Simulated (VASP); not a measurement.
Computed with PBE GGA, VASP's PBE PAW potentials (set 64) (plane waves; VASP).

VASP ran on this input.

File KPOINTS:
```
Regular mesh
0
Gamma
  8 8 8
0 0 0
```

**POSCAR**
```
Be2C
1.0
  0.0000000000   2.1645254480   2.1645254480
  2.1645254480   0.0000000000   2.1645254480
  2.1645254480   2.1645254480   0.0000000000
Be C
2 1
Cartesian
  1.0822627240   1.0822627240   1.0822627240
  3.2467881720   3.2467881720   3.2467881720
  0.0000000000   0.0000000000   0.0000000000
```

INCAR:
```
ALGO  =  Normal
EDIFF  =  1E-7
EDIFFG  =  -0.01
ENCUT  =  600
GGA  =  PE
IBRION  =  2
ISIF  =  3
ISMEAR  =  0
LASPH  =  .True.
LCHARG  =  .False.
LREAL  =  .False.
LWAVE  =  .False.
NELM  =  100
NSW  =  40
PREC  =  Accurate
PSTRESS  =  20
SIGMA  =  0.05
SYSTEM  =  Be2C
```

POTCAR, in this order: Be C (PBE.64 set). Program: vasp_std.

Question: What will the output report for the number of irreducible k-points (NKPTS), number of bands (NBANDS), largest plane-wave count, number of space-group operations, FFT grid (NGX, NGY, NGZ)?

Answer: 
```yaml
number of irreducible k-points (NKPTS): 29
number of bands (NBANDS): 8
largest_plane_wave_count: 700
number_of_space_group_operations: 48
FFT grid (NGX, NGY, NGZ): 24 × 24 × 24
```

The compound is Be2C in the antifluorite structure. This run relaxes it under an external pressure of 2 GPa. Symmetry was kept, so distortions that lower it aren't found.
